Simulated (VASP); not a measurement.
Calculation: PBE GGA, VASP's PBE PAW potentials (set 64) (plane waves; VASP 6.6.1).

Input for VASP

### INCAR
```
LDIPOL = .True.
NELMIN = 4
IBRION = 2
ISMEAR = 0   ! Gaussian
SIGMA = 0.05   ! width (eV)
NSW = 50   ! most ionic steps
ENCUT = 450   ! plane-wave cut-off (eV)
PREC = Normal
SYSTEM = SrO(100) slab
GGA = PE
LREAL = .False.   ! projection in real space or not
LMAXMIX = 4
EDIFF = 1E-5
NELM = 100   ! most electronic steps
LCHARG = .False.
EDIFFG = -0.03   ! ionic stop
LWAVE = .True.
IDIPOL = 3
DIPOL = 0.5 0.5 0.5
ALGO = Normal
ISIF = 2
LASPH = .True.   ! aspherical one-centre terms
```

### POSCAR
```
SrO(100) slab
1
    3.6806099520     0.0000000000    -0.0000000000
    0.0000000000     3.6806099520     0.0000000000
   -0.0000000000    -0.0000000000    30.7468092732
Sr O
6 6
Direct
  0.0000000000   0.5000000000   0.2883860000
  0.5000000000   0.0000000000   0.3730310000
  0.0000000000   0.5000000000   0.4576770000
  0.5000000000   0.0000000000   0.5423230000
  0.0000000000   0.5000000000   0.6269690000
  0.5000000000   0.0000000000   0.7116140000
  0.0000000000   0.5000000000   0.3730310000
  0.5000000000   0.0000000000   0.2883860000
  0.0000000000   0.5000000000   0.5423230000
  0.5000000000   0.0000000000   0.4576770000
  0.0000000000   0.5000000000   0.7116140000
  0.5000000000   0.0000000000   0.6269690000
```

File KPOINTS:
```
Automatic mesh
0
Gamma
6 6 1
0 0 0
```

POTCAR, in this order: Sr_sv O (PBE.64 set). Program: vasp_std.

The run wrote:

**OUTCAR**
```
 ion  position               nearest neighbor table
   1  0.000  0.500  0.288-   7 2.60   8 2.60   8 2.60   8 2.60   8 2.60   2 3.68   2 3.68   2 3.68
                             2 3.68
   2  0.500  0.000  0.373-   8 2.60   7 2.60   7 2.60   7 2.60   7 2.60  10 2.60   1 3.68   1 3.68
                             1 3.68   1 3.68   3 3.68   3 3.68   3 3.68   3 3.68
   3  0.000  0.500  0.458-  10 2.60  10 2.60  10 2.60  10 2.60   7 2.60   9 2.60   2 3.68   2 3.68
                             2 3.68   2 3.68   4 3.68   4 3.68   4 3.68   4 3.68
   4  0.500  0.000  0.542-   9 2.60   9 2.60   9 2.60   9 2.60  12 2.60  10 2.60   5 3.68   5 3.68
                             5 3.68   5 3.68   3 3.68   3 3.68   3 3.68   3 3.68
   5  0.000  0.500  0.627-  11 2.60  12 2.60  12 2.60  12 2.60  12 2.60   9 2.60   6 3.68   6 3.68
                             6 3.68   6 3.68   4 3.68   4 3.68   4 3.68   4 3.68
   6  0.500  0.000  0.712-  12 2.60  11 2.60  11 2.60  11 2.60  11 2.60   5 3.68   5 3.68   5 3.68
                             5 3.68
   7  0.000  0.500  0.373-   1 2.60   2 2.60   2 2.60   2 2.60   2 2.60   3 2.60
   8  0.500  0.000  0.288-   2 2.60   1 2.60   1 2.60   1 2.60   1 2.60
   9  0.000  0.500  0.542-   4 2.60   4 2.60   4 2.60   4 2.60   5 2.60   3 2.60
  10  0.500  0.000  0.458-   3 2.60   3 2.60   3 2.60   3 2.60   2 2.60   4 2.60
  11  0.000  0.500  0.712-   5 2.60   6 2.60   6 2.60   6 2.60   6 2.60
  12  0.500  0.000  0.627-   6 2.60   5 2.60   5 2.60   5 2.60   5 2.60   4 2.60
  LATTYP: Found a simple tetragonal cell.
 ALAT       =     3.6806099520
 C/A-ratio  =     8.3537266035
 Subroutine PRICEL returns:
 Original cell was already a primitive cell.
 Subroutine GETGRP returns: Found 16 space group operations
The static configuration has the point symmetry D_2d.
 The point group associated with its full space group is D_4h.
The dynamic configuration has the point symmetry D_2d.
 Subroutine INISYM returns: Found 16 space group operations
 Subroutine IBZKPT returns following result:
 Found     10 irreducible k-points:

 Following reciprocal coordinates:
            Coordinates               Weight
  0.000000  0.000000  0.000000      1.000000
  0.166667  0.000000  0.000000      4.000000
  0.333333  0.000000  0.000000      4.000000
  0.500000  0.000000  0.000000      2.000000
  0.166667  0.166667  0.000000      4.000000
  0.333333  0.166667  0.000000      8.000000
  0.500000  0.166667  0.000000      4.000000
  0.333333  0.333333  0.000000      4.000000
  0.500000  0.333333  0.000000      4.000000
  0.500000  0.500000  0.000000      1.000000
   k-points           NKPTS =     10   k-points in BZ     NKDIM =     10   number of bands    NBANDS=     57
   number of dos      NEDOS =    301   number of ions     NIONS =     12
   total plane-waves  NPLWV =  64000
   dimension x,y,z NGX =    20 NGY =   20 NGZ =  160
   dimension x,y,z NGXF=    40 NGYF=   40 NGZF=  320
   ions per type =               6   6
   PREC   = normal    normal or accurate (medium, high low for compatibility)
   ISTART =      0    job   : 0-new  1-cont  2-samecut
   ICHARG =      2    charge: 1-file 2-atom 10-const
   ISPIN  =      1    spin polarized calculation?
   LNONCOLLINEAR =      F non collinear calculations
   LSORBIT =      F    spin-orbit coupling
   INIWAV =      1    electr: 0-lowe 1-rand  2-diag
   ENCUT  =  450.0 eV  33.07 Ry    5.75 a.u.   6.37  6.37 53.18*2*pi/ulx,y,z
   NELM   =    100;   NELMIN=  4; NELMDL= -5     # of ELM steps
   EDIFF  = 0.1E-04   stopping-criterion for ELM
   LREAL  =      F    real-space projection
   NLSPLINE    = F    spline interpolate recip. space projectors
   LMAXMIX     =    4 max onsite mixed and CHGCAR
   VOSKOWN=      0    Vosko Wilk Nusair interpolation
   EDIFFG = -.3E-01   stopping-criterion for IOM
   NSW    =     50    number of steps for IOM
   NBLOCK =      1;   KBLOCK =     50    inner block; outer block
   IBRION =      2    ionic relax: 0-MD 1-quasi-New 2-CG
   NFREE  =      1    steps in history (QN), initial steepest desc. (CG)
   ISIF   =      2    stress and relaxation
   ISYM   =      2    0-nonsym 1-usesym 2-fastsym
   TEIN   =    0.0    initial temperature
   TEBEG  =    0.0;   TEEND  =   0.0 temperature during run
   SMASS  =  -3.00    Nose mass-parameter (am)
   PSTRESS=    0.0 pullay stress
...
```

**OSZICAR**
```
       N       E                     dE             d eps       ncg     rms          rms(c)
DAV:   1     0.821779365875E+03    0.82178E+03   -0.44308E+04  1252   0.133E+03
DAV:   2     0.131769854266E+02   -0.80860E+03   -0.78297E+03  1486   0.364E+02
DAV:   3    -0.814531274920E+02   -0.94630E+02   -0.94008E+02  1502   0.110E+02
DAV:   4    -0.864590373170E+02   -0.50059E+01   -0.49935E+01  1720   0.271E+01
DAV:   5    -0.868759004510E+02   -0.41686E+00   -0.41674E+00  1888   0.527E+00    0.380E+01
DAV:   6    -0.725982747842E+02    0.14278E+02   -0.94639E+01  1293   0.308E+01    0.503E+01
DAV:   7    -0.731379531973E+02   -0.53968E+00   -0.78064E+00  1584   0.853E+00    0.441E+01
DAV:   8    -0.735163217832E+02   -0.37837E+00   -0.20564E+01  1397   0.157E+01    0.229E+01
DAV:   9    -0.721955951383E+02    0.13207E+01   -0.26945E+00  1376   0.647E+00    0.165E+01
DAV:  10    -0.719256524822E+02    0.26994E+00   -0.35426E-01  1496   0.221E+00    0.117E+01
DAV:  11    -0.717323642851E+02    0.19329E+00   -0.13868E-01  1496   0.137E+00    0.884E+00
DAV:  12    -0.714999311739E+02    0.23243E+00   -0.39607E-01  1576   0.234E+00    0.381E+00
DAV:  13    -0.714632840116E+02    0.36647E-01   -0.16514E-01  1550   0.129E+00    0.198E+00
DAV:  14    -0.714580628151E+02    0.52212E-02   -0.14592E-02  1728   0.441E-01    0.714E-01
DAV:  15    -0.714549557788E+02    0.31070E-02   -0.27445E-02  1504   0.587E-01    0.104E-01
DAV:  16    -0.714564712628E+02   -0.15155E-02   -0.54868E-03  1576   0.240E-01    0.308E-01
DAV:  17    -0.714571539596E+02   -0.68270E-03   -0.52871E-04  1583   0.908E-02    0.268E-01
DAV:  18    -0.714583592005E+02   -0.12052E-02   -0.49809E-04  1455   0.894E-02    0.146E-01
DAV:  19    -0.714589719287E+02   -0.61273E-03   -0.22812E-04  1503   0.586E-02    0.626E-02
DAV:  20    -0.714590801760E+02   -0.10825E-03   -0.31072E-05   942   0.187E-02    0.487E-02
DAV:  21    -0.714591058609E+02   -0.25685E-04   -0.14371E-05   882   0.135E-02    0.403E-02
DAV:  22    -0.714592180306E+02   -0.11217E-03   -0.97988E-05  1098   0.327E-02    0.965E-03
DAV:  23    -0.714592512829E+02   -0.33252E-04   -0.11004E-05   858   0.133E-02    0.195E-02
DAV:  24    -0.714593047682E+02   -0.53485E-04   -0.56859E-06   841   0.768E-03    0.131E-02
DAV:  25    -0.714593481514E+02   -0.43383E-04   -0.41852E-06   841   0.537E-03    0.170E-02
DAV:  26    -0.714593802883E+02   -0.32137E-04   -0.62819E-06   841   0.897E-03    0.664E-03
DAV:  27    -0.714593890649E+02   -0.87767E-05   -0.19449E-06   802   0.480E-03
   1 F= -.71459389E+02 E0= -.71459389E+02  d E =-.714594E+02
       N       E                     dE             d eps       ncg     rms          rms(c)
DAV:   1    -0.714690975077E+02   -0.97172E-02   -0.49537E+00  1148   0.864E+00    0.658E-01
DAV:   2    -0.714772489730E+02   -0.81515E-02   -0.10067E-01  1256   0.124E+00    0.429E-01
DAV:   3    -0.714763777299E+02    0.87124E-03   -0.37093E-03  1720   0.244E-01    0.200E-01
DAV:   4    -0.714759699394E+02    0.40779E-03   -0.10454E-03  1328   0.178E-01    0.653E-02
DAV:   5    -0.714759692387E+02    0.70063E-06   -0.39150E-04  1400   0.794E-02    0.363E-02
DAV:   6    -0.714759550561E+02    0.14183E-04   -0.52369E-05  1256   0.276E-02    0.242E-02
DAV:   7    -0.714759461852E+02    0.88708E-05   -0.10242E-05   902   0.217E-02
   2 F= -.71475946E+02 E0= -.71475946E+02  d E =-.165571E-01
       N       E                     dE             d eps       ncg     rms          rms(c)
DAV:   1    -0.714450862489E+02    0.30869E-01   -0.27824E+01  1140   0.207E+01    0.171E+00
DAV:   2    -0.714947953553E+02   -0.49709E-01   -0.61495E-01  1296   0.313E+00    0.109E+00
DAV:   3    -0.714891731678E+02    0.56222E-02   -0.27432E-02  1632   0.666E-01    0.510E-01
DAV:   4    -0.714869710780E+02    0.22021E-02   -0.66688E-03  1336   0.436E-01    0.188E-01
DAV:   5    -0.714869471092E+02    0.23969E-04   -0.27140E-03  1448   0.224E-01    0.965E-02
DAV:   6    -0.714868996437E+02    0.47466E-04   -0.31946E-04  1608   0.646E-02    0.632E-02
DAV:   7    -0.714868376097E+02    0.62034E-04   -0.74407E-05  1398   0.534E-02    0.238E-02
DAV:   8    -0.714868403249E+02   -0.27152E-05   -0.45233E-05  1229   0.263E-02
   3 F= -.71486840E+02 E0= -.71486840E+02  d E =-.274513E-01
       N       E                     dE             d eps       ncg     rms          rms(c)
DAV:   1    -0.714858430131E+02    0.99460E-03   -0.14215E+00  1156   0.484E+00    0.402E-01
DAV:   2    -0.714883365169E+02   -0.24935E-02   -0.29969E-02  1304   0.689E-01    0.260E-01
DAV:   3    -0.714881219312E+02    0.21459E-03   -0.11357E-03  1752   0.144E-01    0.115E-01
DAV:   4    -0.714880610512E+02    0.60880E-04   -0.29161E-04  1312   0.910E-02    0.312E-02
DAV:   5    -0.714880759455E+02   -0.14894E-04   -0.83296E-05  1368   0.426E-02    0.160E-02
DAV:   6    -0.714880853969E+02   -0.94514E-05   -0.73577E-06   789   0.129E-02
   4 F= -.71488085E+02 E0= -.71488085E+02  d E =-.286963E-01
       N       E                     dE             d eps       ncg     rms          rms(c)
DAV:   1    -0.714886212379E+02   -0.54529E-03   -0.43076E+00  1140   0.855E+00    0.687E-01
DAV:   2    -0.714963260284E+02   -0.77048E-02   -0.95985E-02  1336   0.123E+00    0.478E-01
DAV:   3    -0.714955433510E+02    0.78268E-03   -0.38929E-03  1680   0.319E-01    0.260E-01
DAV:   4    -0.714951097514E+02    0.43360E-03   -0.16841E-03  1367   0.292E-01    0.731E-02
DAV:   5    -0.714951267085E+02   -0.16957E-04   -0.83315E-04  1368   0.138E-01    0.502E-02
DAV:   6    -0.714951191731E+02    0.75355E-05   -0.16872E-04  1400   0.658E-02    0.348E-02
DAV:   7    -0.714951164627E+02    0.27103E-05   -0.35225E-05  1190   0.268E-02
   5 F= -.71495116E+02 E0= -.71495116E+02  d E =-.703107E-02
       N       E                     dE             d eps       ncg     rms          rms(c)
DAV:   1    -0.714921813778E+02    0.29378E-02   -0.30082E+00  1142   0.715E+00    0.593E-01
DAV:   2    -0.714975277249E+02   -0.53463E-02   -0.66914E-02  1335   0.103E+00    0.408E-01
DAV:   3    -0.714969698890E+02    0.55784E-03   -0.26872E-03  1695   0.265E-01    0.216E-01
DAV:   4    -0.714966694860E+02    0.30040E-03   -0.11025E-03  1343   0.241E-01    0.582E-02
DAV:   5    -0.714966853659E+02   -0.15880E-04   -0.57193E-04  1360   0.111E-01    0.416E-02
DAV:   6    -0.714966793439E+02    0.60219E-05   -0.10081E-04  1408   0.514E-02    0.280E-02
DAV:   7    -0.714966766681E+02    0.26759E-05   -0.19540E-05   958   0.215E-02
   6 F= -.71496677E+02 E0= -.71496677E+02  d E =-.859127E-02
       N       E                     dE             d eps       ncg     rms          rms(c)
DAV:   1    -0.714966610300E+02    0.18314E-04   -0.26972E-02  1210   0.672E-01    0.590E-02
DAV:   2    -0.714967089275E+02   -0.47897E-04   -0.58856E-04  1333   0.950E-02    0.424E-02
DAV:   3    -0.714967037460E+02    0.51815E-05   -0.20270E-05  1088   0.235E-02    0.230E-02
DAV:   4    -0.714967012303E+02    0.25158E-05   -0.87229E-06   856   0.218E-02
   7 F= -.71496701E+02 E0= -.71496701E+02  d E =-.861583E-02
       N       E                     dE             d eps       ncg     rms          rms(c)
DAV:   1    -0.714970544782E+02   -0.35073E-03   -0.45754E-01  1140   0.284E+00    0.318E-01
DAV:   2    -0.714977657953E+02   -0.71132E-03   -0.11518E-02  1269   0.473E-01    0.213E-01
DAV:   3    -0.714977512440E+02    0.14551E-04   -0.10293E-03  1807   0.112E-01    0.111E-01
DAV:   4    -0.714977308976E+02    0.20346E-04   -0.63419E-05  1224   0.702E-02    0.236E-02
DAV:   5    -0.714977312986E+02   -0.40095E-06   -0.41597E-05  1208   0.330E-02
   8 F= -.71497731E+02 E0= -.71497731E+02  d E =-.103007E-02
```

File OUTCAR:
```
------------------------ aborting loop because EDIFF is reached ----------------------------------------
  FORCE on cell =-STRESS in cart. coord.  units (eV):
  Direction    XX          YY          ZZ          XY          YZ          ZX
  --------------------------------------------------------------------------------------
  Total       -3.7236981     -3.7236981     -1.5986964      0.0000000      0.0000000     -0.0000000
  in kB      -14.3233762    -14.3233762     -6.1494595      0.0000000      0.0000000     -0.0000000
  external PRESSURE =     -11.5987373 kB  Pullay stress =       0.0000000 kB
  volume of cell :      416.52
      direct lattice vectors                 reciprocal lattice vectors
     3.680609952  0.000000000  0.000000000     0.271694098  0.000000000  0.000000000
     0.000000000  3.680609952  0.000000000     0.000000000  0.271694098  0.000000000
     0.000000000  0.000000000 30.746809273     0.000000000  0.000000000  0.032523700
 POSITION                                       TOTAL-FORCE (eV/Angst)
 -----------------------------------------------------------------------------------
      0.00000      1.84030      8.87670         0.000000     -0.000000      0.022326
      1.84030      3.68061     11.44717         0.000000     -0.000000      0.004888
      0.00000      1.84030     14.06593        -0.000000     -0.000000      0.004541
      1.84030      0.00000     16.68088         0.000000     -0.000000     -0.004541
      3.68061      1.84030     19.29964         0.000000     -0.000000     -0.004888
      1.84030      0.00000     21.87011         0.000000      0.000000     -0.022326
      0.00000      1.84030     11.41805         0.000000     -0.000000      0.023789
      1.84030      3.68061      8.93584         0.000000     -0.000000      0.008854
      3.68061      1.84030     16.66613         0.000000     -0.000000      0.011523
      1.84030      0.00000     14.08067        -0.000000     -0.000000     -0.011523
      0.00000      1.84030     21.81097        -0.000000     -0.000000     -0.008854
      1.84030      0.00000     19.32876        -0.000000     -0.000000     -0.023789
 -----------------------------------------------------------------------------------
    total drift:                                0.000000      0.000000     -0.000000
  FREE ENERGIE OF THE ION-ELECTRON SYSTEM (eV)
  ---------------------------------------------------
  free  energy   TOTEN  =       -71.4977312986 eV

  energy  without entropy=      -71.4977312986  energy(sigma->0) =      -71.49773130

 reached required accuracy - stopping structural energy minimisation
```
(Selected blocks of OUTCAR.)

File CONTCAR:
```
SrO(100) slab
   1.00000000000000
     3.6806099520000002    0.0000000000000000    0.0000000000000000
     0.0000000000000000    3.6806099520000002    0.0000000000000000
     0.0000000000000000    0.0000000000000000   30.7468092732000002
  Sr              O
     6     6
Direct
     0.0000000000000000    0.5000000000000000    0.2887030483479455
     0.5000000000000000    1.0000000000000000    0.3723044536841075
     0.0000000000000000    0.5000000000000000    0.4574760803714653
     0.5000000000000000    0.0000000000000000    0.5425239196285349
     1.0000000000000000    0.5000000000000000    0.6276955463158925
     0.5000000000000000    0.0000000000000000    0.7112969516520543
     0.0000000000000000    0.5000000000000000    0.3713572539010459
     0.5000000000000000    1.0000000000000000    0.2906264287688717
     1.0000000000000000    0.5000000000000000    0.5420443633601538
     0.5000000000000000    0.0000000000000000    0.4579556366398462
     0.0000000000000000    0.5000000000000000    0.7093735712311285
     0.5000000000000000    0.0000000000000000    0.6286427460989540
```

OUTCAR:
```
 val. band max:       -0.9060770716   @ k =   0.0000   0.0000   0.0000

 cond. band min:       1.5640955715   @ k =   0.0000   0.0000   0.0000


 Fermi energy:        -0.6087309759

 k-point     1 :       0.0000    0.0000    0.0000
  band No.  band energies     occupation
      1     -33.8969      2.00000
      2     -33.8969      2.00000
      3     -33.6396      2.00000
      4     -33.5686      2.00000
      5     -33.4027      2.00000
      6     -33.4003      2.00000
      7     -16.8934      2.00000
      8     -16.7952      2.00000
      9     -16.7250      2.00000
     10     -16.4950      2.00000
     11     -16.4087      2.00000
     12     -16.0313      2.00000
     13     -15.7241      2.00000
     14     -15.7241      2.00000
     15     -15.7230      2.00000
     16     -15.7230      2.00000
     17     -15.7222      2.00000
     18     -15.6710      2.00000
     19     -15.5993      2.00000
     20     -15.5993      2.00000
     21     -15.4629      2.00000
     22     -15.4629      2.00000
     23     -15.2976      2.00000
     24     -15.2976      2.00000
     25     -15.2773      2.00000
     26     -15.2773      2.00000
     27     -15.2649      2.00000
     28     -14.9920      2.00000
     29     -14.8305      2.00000
     30     -14.6996      2.00000
     31      -2.2516      2.00000
     32      -2.2114      2.00000
     33      -1.8782      2.00000
     34      -1.7672      2.00000
     35      -1.4251      2.00000
     36      -1.2509      2.00000
     37      -1.2387      2.00000
     38      -1.2387      2.00000
     39      -1.2307      2.00000
     40      -1.2307      2.00000
     41      -1.2093      2.00000
     42      -1.2093      2.00000
     43      -1.1543      2.00000
     44      -1.1543      2.00000
     45      -0.9097      2.00000
     46      -0.9097      2.00000
     47      -0.9061      2.00000
     48      -0.9061      2.00000
     49       1.5641      0.00000
     50       1.6189      0.00000
     51       2.3021      0.00000
...
```

At this cut-off the stress carries a Pulay error, which pulls relaxed volumes low.

The cell is a thin slab with vacuum, built from SrO (rock salt): (100) face.
